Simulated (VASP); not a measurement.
# Fe in VASP: single point with PBE

Aim: the single point of Fe with PBE.

Program: VASP 6.6.1. These are calculated values, not measurements. Logs are shortened: lines on timing, memory, paths and dates and some standing lists are left out, and cuts for length are marked.

### Step 1. The cell of the first run

The cell holds a slab with vacuum, 6 atoms: a = 2.452 Å, b = 2.452 Å, c = 26.010 Å, α = 90.00°, β = 90.00°, γ = 109.47°.

### Step 2. Single point, PBE, collinear spin, ferromagnetic start

INCAR reads:

```
PREC = Accurate ; ENCUT = 520
EDIFF = 1E-7 ; ISMEAR = -1
SIGMA = 0.1 ; LREAL = F
LASPH = T ; NELM = 150
ALGO = Normal ; ISIF = 2
LWAVE = F ; LCHARG = T
ISPIN = 2 ; MAGMOM = 2.5 2.5 2.5 2.5 2.5 2.5
LORBIT = 11 ; LMAXMIX = 4
LDIPOL = T ; IDIPOL = 3
DIPOL = 0.5 0.5 0.500 ; GGA = PE
LVHAR = T ; LVACPOTAV = T
NBANDS = 37 ; EFIELD = -0.2
KPAR = 4
```

KPOINTS reads:

```
regular mesh
0
Gamma
  17 17 1
```

POSCAR reads:

```
Fe
1.0
    2.4520238885      0.0000000000      0.0000000000
   -0.8173412962      2.3117902923      0.0000000000
    0.0000000000      0.0000000000     26.0103000000
Fe
6
Direct
    0.2500000000      0.2500000000      0.3079195645
    0.7500000000      0.7500000000      0.3845628830
    0.2500000000      0.2500000000      0.4617939453
    0.7500000000      0.7500000000      0.5382061838
    0.2500000000      0.2500000000      0.6154371080
    0.7500000000      0.7500000000      0.6920803155
```

Potentials or basis: VASP PAW PBE potentials, release 64 (Fe).

Launch:

```bash
$ cat potpaw_PBE.64/Fe/POTCAR > POTCAR
$ mpirun -np 4 vasp_std > vasp.out
```

OUTCAR:

```text
PREC = Accurate
   ENCUT = 520
   EDIFF = 1E-7
   ISMEAR = -1
   LREAL = F
   LASPH = T
   NELM = 150
   ISIF = 2
   ISPIN = 2
   LORBIT = 11
   GGA = PE

 ion  position               nearest neighbor table
   1  0.250  0.250  0.308-   2 2.45   2 2.45   2 2.83   2 2.83
   2  0.750  0.750  0.385-   1 2.45   1 2.45   3 2.46   3 2.46   1 2.83   1 2.83   3 2.84   3 2.84

   3  0.250  0.250  0.462-   4 2.44   4 2.44   2 2.46   2 2.46   4 2.82   4 2.82   2 2.84   2 2.84

   4  0.750  0.750  0.538-   3 2.44   3 2.44   5 2.46   5 2.46   3 2.82   3 2.82   5 2.84   5 2.84

   5  0.250  0.250  0.615-   6 2.45   6 2.45   4 2.46   4 2.46   6 2.83   6 2.83   4 2.84   4 2.84

   6  0.750  0.750  0.692-   5 2.45   5 2.45   5 2.83   5 2.83

  LATTYP: Found a base centered orthorhombic cell.
 ALAT       =     2.8313533042
 B/A-ratio  =     1.4142135624
 C/A-ratio  =     9.1865257372

  Lattice vectors:

 A1 = (   2.4520238885,   0.0000000000,   0.0000000000)
 A2 = (  -0.8173412962,   2.3117902923,   0.0000000000)
 A3 = (   0.0000000000,   0.0000000000,  26.0103000000)

Analysis of symmetry for initial positions (statically):
=====================================================================
 Subroutine PRICEL returns:
 Original cell was already a primitive cell.

 Routine SETGRP: Setting up the symmetry group for a
 base centered orthorhombic supercell.

 Subroutine GETGRP returns: Found  8 space group operations
 (whereof  4 operations were pure point group operations)
 out of a pool of  8 trial point group operations.

The static configuration has the point symmetry C_2h.
 The point group associated with its full space group is D_2h.

Analysis of symmetry for dynamics (positions and initial velocities):
=====================================================================
 An external electric field (EFIELD) may reduce the allowed symmetry operations
 Subroutine PRICEL returns:
 Original cell was already a primitive cell.

 Routine SETGRP: Setting up the symmetry group for a
 base centered orthorhombic supercell.

 Subroutine GETGRP returns: Found  4 space group operations
 (whereof  2 operations were pure point group operations)
 out of a pool of  8 trial point group operations.

The dynamic configuration has the point symmetry C_1h.
 The point group associated with its full space group is C_2v.

Analysis of structural, dynamic, and magnetic symmetry:
=====================================================================
 Subroutine PRICEL returns:
 Original cell was already a primitive cell.

 Routine SETGRP: Setting up the symmetry group for a
 base centered orthorhombic supercell.

 Subroutine GETGRP returns: Found  4 space group operations
 (whereof  2 operations were pure point group operations)
 out of a pool of  8 trial point group operations.

The overall configuration has the point symmetry C_1h.
 The point group associated with its full space group is C_2v.

 Subroutine INISYM returns: Found  4 space group operations
 (whereof  2 operations are pure point group operations),
 and found     1 'primitive' translations

----------------------------------------------------------------------------------------

                                     Primitive cell

  volume of cell :     147.4411

  direct lattice vectors                    reciprocal lattice vectors
     2.452023888  0.000000000  0.000000000     0.407826369  0.144188396  0.000000000
    -0.817341296  2.311790292  0.000000000     0.000000000  0.432565187  0.000000000
     0.000000000  0.000000000 26.010300000     0.000000000  0.000000000  0.038446308

  length of vectors
     2.452023888  2.452023889 26.010300000     0.432565187  0.432565187  0.038446308

  position of ions in fractional coordinates (direct lattice)
     0.250000000  0.250000000  0.307919564
     0.750000000  0.750000000  0.384562883
     0.250000000  0.250000000  0.461793945
     0.750000000  0.750000000  0.538206184
     0.250000000  0.250000000  0.615437108
     0.750000000  0.750000000  0.692080316

  ion indices of the primitive-cell ions
   primitive index   ion index
                 1           1
                 2           2
                 3           3
                 4           4
[... 57 lines left out ...]
   number of dos      NEDOS =    301   number of ions     NIONS =      6
   total plane-waves  NPLWV =  63504
   dimension x,y,z NGX =    18 NGY =   18 NGZ =  196
   dimension x,y,z NGXF=    36 NGYF=   36 NGZF=  392
   ions per type =               6
   NGX,Y,Z   is equivalent  to a cutoff of  12.20, 12.20, 12.53 a.u.
   NGXF,Y,Z  is equivalent  to a cutoff of  24.41, 24.41, 25.05 a.u.
 SYSTEM =  unknown system
   PREC   = accura    normal or accurate (medium, high low for compatibility)
   ISTART =      0    job   : 0-new  1-cont  2-samecut
   ICHARG =      2    charge: 1-file 2-atom 10-const
   ISPIN  =      2    spin polarized calculation?
   LNONCOLLINEAR =      F non collinear calculations
   LSORBIT =      F    spin-orbit coupling
   LASPH  =      T    aspherical Exc in radial PAW
   ENCUT  =  520.0 eV  38.22 Ry    6.18 a.u.   4.56  4.56 48.36*2*pi/ulx,y,z
   NELM   =    150;   NELMIN=  2; NELMDL= -5     # of ELM steps
   EDIFF  = 0.1E-06   stopping-criterion for ELM
   LREAL  =      F    real-space projection
   EDIFFG = 0.1E-05   stopping-criterion for IOM
   NSW    =      0    number of steps for IOM
   IBRION =     -1    ionic relax: 0-MD 1-quasi-New 2-CG
   NFREE  =      0    steps in history (QN), initial steepest desc. (CG)
   ISIF   =      2    stress and relaxation
   ISYM   =      2    0-nonsym 1-usesym 2-fastsym
   POTIM  = 0.5000    time-step for ionic-motion
   TEBEG  =    0.0;   TEEND  =   0.0 temperature during run
   PSTRESS=    0.0 pullay stress
   NELECT =      48.0000    total number of electrons
   NUPDOWN=      -1.0000    fix difference up-down
   EMIN   =  10.00;   EMAX   =-10.00  energy-range for DOS
   EFERMI =   0.00;   METHOD = LEGACY
   ISMEAR =    -1;   SIGMA  =   0.10  broadening in eV -4-tet -1-fermi 0-gaus
   EFERMI_NEDOS =   21; number of points for ismear=-14 and -15
   IALGO  =     38    algorithm
   IMIX   =      4    mixing-type and parameters
     AMIX     =   0.40;   BMIX     =  1.00
     AMIX_MAG =   1.60;   BMIX_MAG =  1.00
  volume/ion in A,a.u.               =      24.57       165.83
  Fermi-wavevector in a.u.,A,eV,Ry     =   1.126201  2.128210 17.256647  1.268328
  Thomas-Fermi vector in A             =   2.262881
   LORBIT       =     11    0 simple, 1 ext, 2 COOP (PROOUT), +10 PAW based schemes
   GGA     = PE    functional components
   LHFCALC =     F    Hartree Fock is set to
   AEXX    =    0.0000 exact exchange contribution
   IVDW    =     0    specifies the selected vdW correction
   LEPSILON=     F    determine dielectric tensor
   LRPA    =     F    only Hartree local field effects (RPA)
 spin polarized calculation
  energy-cutoff  :      520.00
  volume of cell :      147.44
 maximum number of plane-waves:      4035
   NGX =  9   NGY =  9   NGZ = 97

 dipolmoment           0.000000      0.000000      0.006022 electrons x Angstroem

 number of electron      47.9999970 magnetization      14.0225379

 dipolmoment           0.000000      0.000000     -0.085912 electrons x Angstroem

 Free energy of the ion-electron system (eV)
  ---------------------------------------------------
  ext. energy  EPLUGINS =         0.00000000
  ---------------------------------------------------
  free energy    TOTEN  =       -47.83729556 eV

  energy without entropy =      -47.62546588  energy(sigma->0) =      -47.73138072

 E-fermi :   0.2487     XC(G=0):  -6.8331

 val. band max:        0.2443472224   @ k =  -0.4706   0.3529   0.0000
 cond. band min:       0.2510454426   @ k =   0.2941   0.1765   0.0000
 fundamental gap:      0.0066982202
 Fermi energy:         0.2486782290

 spin component 1

 k-point     1 :       0.0000    0.0000    0.0000
  band No.  band energies     occupation
      1      -7.9788      1.00000
      2      -7.3398      1.00000
      3      -6.3499      1.00000
      4      -5.3248      1.00000
      5      -4.7951      1.00000
      6      -4.6854      1.00000
[... 925 lines left out ...]
     35       0.3446      0.27697
     36       1.0304      0.00040

 [... further k-points ...]

 spin component 2

 k-point     1 :       0.0000    0.0000    0.0000
  band No.  band energies     occupation
      1      -7.8019      1.00000
      2      -7.1257      1.00000
      3      -6.0694      1.00000
      4      -4.8279      1.00000
      5      -3.8501      1.00000
      6      -3.4593      1.00000
[... 925 lines left out ...]
     35       2.5559      0.00000
     36       2.8122      0.00000

 [... further k-points ...]

 [bands above 36 left out]

------------------------ aborting loop because EDIFF is reached ----------------------------------------

  FORCE on cell =-STRESS in cart. coord.  units (eV):
  Direction    XX          YY          ZZ          XY          YZ          ZX
  --------------------------------------------------------------------------------------
  -------------------------------------------------------------------------------------
  Total       -0.7509216     -0.9438636     -0.0167625     -0.2728612      0.0000000      0.0000000
  in kB       -8.1599343    -10.2565505     -0.1821511     -2.9650631      0.0000000      0.0000000
  external PRESSURE =      -6.1995453 kB  Pullay stress =       0.0000000 kB

 VOLUME and BASIS-vectors are now :
 -----------------------------------------------------------------------------
  energy-cutoff  :      520.00
  volume of cell :      147.44
      direct lattice vectors                 reciprocal lattice vectors
     2.452023888  0.000000000  0.000000000     0.407826369  0.144188396  0.000000000
    -0.817341296  2.311790292  0.000000000     0.000000000  0.432565187  0.000000000
     0.000000000  0.000000000 26.010300000     0.000000000  0.000000000  0.038446308

 POSITION                                       TOTAL-FORCE (eV/Angst)
 -----------------------------------------------------------------------------------
      0.40867      0.57795      8.00908        -0.000000      0.000000      0.004557
      1.22601      1.73384     10.00260         0.000000     -0.000000     -0.010710
      0.40867      0.57795     12.01140         0.000000      0.000000      0.000113
      1.22601      1.73384     13.99890         0.000000      0.000000      0.001767
      0.40867      0.57795     16.00770         0.000000      0.000000      0.012544
      1.22601      1.73384     18.00122        -0.000000      0.000000     -0.008270
 -----------------------------------------------------------------------------------
    total drift:                               -0.000000     -0.000000     -0.000105

  FREE ENERGIE OF THE ION-ELECTRON SYSTEM (eV)
  ---------------------------------------------------
  free  energy   TOTEN  =       -47.8372955574 eV

  energy  without entropy=      -47.6254658765  energy(sigma->0) =      -47.73138072

 total charge

# of ion       s       p       d       tot
------------------------------------------
    1        0.478   0.402   6.218   7.098
    2        0.485   0.535   6.251   7.272
    3        0.488   0.544   6.242   7.274
    4        0.488   0.544   6.242   7.274
    5        0.485   0.535   6.252   7.272
    6        0.478   0.400   6.220   7.098
--------------------------------------------------
tot          2.903   2.960  37.425  43.288

 magnetization (x)

# of ion       s       p       d       tot
------------------------------------------
    1       -0.004  -0.016   2.565   2.545
    2       -0.015  -0.055   2.327   2.257
    3       -0.013  -0.056   2.221   2.152
    4       -0.013  -0.056   2.221   2.152
    5       -0.015  -0.055   2.327   2.257
    6       -0.004  -0.015   2.566   2.548
--------------------------------------------------
tot         -0.063  -0.253  14.226  13.911
```

Wall time 21 min (4 MPI ranks of Intel Xeon Platinum 8259CL at 2.50GHz (Skylake/Cascade Lake), shared host); peak memory 0.71 GiB.

What came out:

```yaml
Free_energy: -47.8373 eV
Largest_force: 0.013 eV/Å
Band_gap_on_the_k_mesh: zero (filled and empty bands overlap)
Net_moment: 14.02 μB per cell
Site_moments: Fe +2.54, +2.26, +2.15, +2.55 (each value once) μB
Valence_electrons_inside_the_program's_atomic_spheres: Fe 7.10, 7.27 (each value once)
```

Forces in eV/Å, atoms in the order of the input:
```
Fe   0.000  0.000  0.005
Fe   0.000  0.000 -0.011
Fe   0.000  0.000  0.000
Fe   0.000  0.000  0.002
Fe   0.000  0.000  0.013
Fe   0.000  0.000 -0.008
```

Caveat: the highest band is partly filled, so the run has too few bands.
